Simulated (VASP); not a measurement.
The input files of a VASP run:

POSCAR:
```
PbI2
1
    2.3256000000    -4.0280580000     0.0000000000
    2.3256000000     4.0280580000     0.0000000000
    0.0000000000     0.0000000000     7.1196000000
Pb I
1 2
Direct
  0.0000000000   0.0000000000   0.0000000000
  0.3333330000   0.6666670000   0.2680000000
  0.6666670000   0.3333330000   0.7320000000
```

### KPOINTS
```
Automatic mesh
0
Gamma
4 4 3
0 0 0
```

INCAR:
```
SYSTEM = PbI2
PREC = Accurate
ENCUT = 400
EDIFF = 1E-6
NELM = 4
ALGO = Normal
LREAL = .FALSE.
LASPH = .TRUE.
ISMEAR = 0
SIGMA = 0.05
GGA = PE
LMAXMIX = 4
LWAVE = .FALSE.
LCHARG = .FALSE.
ISIF = 2
```

POTCAR, in this order: Pb_d I (PBE.64 set). Program: vasp_std.

Output

File standard output:
```
 POSCAR found type information on POSCAR PbI
 POSCAR found :  2 types and       3 ions
 Reading from existing POTCAR
 Reading from existing POTCAR
 LDA part: xc-table for (Slater+PW92), standard interpolation
 POSCAR, INCAR and KPOINTS ok, starting setup
 WAVECAR not read
 entering main loop
       N       E                     dE             d eps       ncg     rms          rms(c)
DAV:   1     0.212519682174E+03    0.21252E+03   -0.10339E+04   324   0.110E+03
DAV:   2     0.111309254786E+02   -0.20139E+03   -0.19779E+03   378   0.301E+02
DAV:   3    -0.821461673237E+01   -0.19346E+02   -0.19251E+02   400   0.103E+02
DAV:   4    -0.881412529772E+01   -0.59951E+00   -0.59891E+00   442   0.234E+01

 -----------------------------------------------------------------------------
|                                                                             |
|           W    W    AA    RRRRR   N    N  II  N    N   GGGG   !!!           |
|           W    W   A  A   R    R  NN   N  II  NN   N  G    G  !!!           |
|           W    W  A    A  R    R  N N  N  II  N N  N  G       !!!           |
|           W WW W  AAAAAA  RRRRR   N  N N  II  N  N N  G  GGG   !            |
|           WW  WW  A    A  R   R   N   NN  II  N   NN  G    G                |
|           W    W  A    A  R    R  N    N  II  N    N   GGGG   !!!           |
|                                                                             |
|     The electronic self-consistency was not achieved in the given           |
|     number of steps (NELM). The forces and other quantities evaluated       |
|     might not be reliable so examine the results carefully. If you find     |
|     spurious results, we suggest increasing NELM, if you were close to      |
|     convergence or switching to a different ALGO or adjusting the           |
|     density mixing parameters otherwise.                                    |
|                                                                             |
 -----------------------------------------------------------------------------

   1 F= -.88141253E+01 E0= -.88141253E+01  d E =-.120108E-12
```

OUTCAR:
```
------------------------ aborting loop EDIFF was not reached (unconverged)  ----------------------------
  FORCE on cell =-STRESS in cart. coord.  units (eV):
  Direction    XX          YY          ZZ          XY          YZ          ZX
  --------------------------------------------------------------------------------------
  Total       -1.2962870     -1.2962875     -4.3176812     -0.0000000      0.0000000      0.0000000
  in kB      -15.5702447    -15.5702497    -51.8614712     -0.0000000      0.0000000      0.0000000
  external PRESSURE =     -27.6673219 kB  Pullay stress =       0.0000000 kB
  volume of cell :      133.39
      direct lattice vectors                 reciprocal lattice vectors
     2.325600000 -4.028058000  0.000000000     0.214998280 -0.124129295  0.000000000
     2.325600000  4.028058000  0.000000000     0.214998280  0.124129295  0.000000000
     0.000000000  0.000000000  7.119600000     0.000000000  0.000000000  0.140457329
  FREE ENERGIE OF THE ION-ELECTRON SYSTEM (eV)
  ---------------------------------------------------
  free  energy   TOTEN  =        -8.8141252977 eV

  energy  without entropy=       -8.8141252977  energy(sigma->0) =       -8.81412530
```
(Selected blocks of OUTCAR.)

Q: Read input and log: which fault does this run have?
A. a line-mode KPOINTS file was used for a self-consistent run
B. NELM is too small, so the electronic loop ends before EDIFF is met
C. molecular dynamics (IBRION = 0) was asked for without POTIM
D. ISPIN is misspelt, so the run is not spin-polarised

A: B, NELM is too small, so the electronic loop ends before EDIFF is met. Convergence was not reached. Against the sound run, the energy per atom (σ→0) drops by 0.076 eV/atom; the pressure falls by 2.66 GPa.

To mend it, set NELM = 100.

The mended run (PBE GGA, plane waves, VASP's PBE PAW potentials (set 64)) converges, and its OSZICAR ends with
```
   1 F= -.85870758E+01 E0= -.85870758E+01  d E =-.130549E-10
```

The compound is PbI2 in the 1T layered structure. The cell was not relaxed at this level.
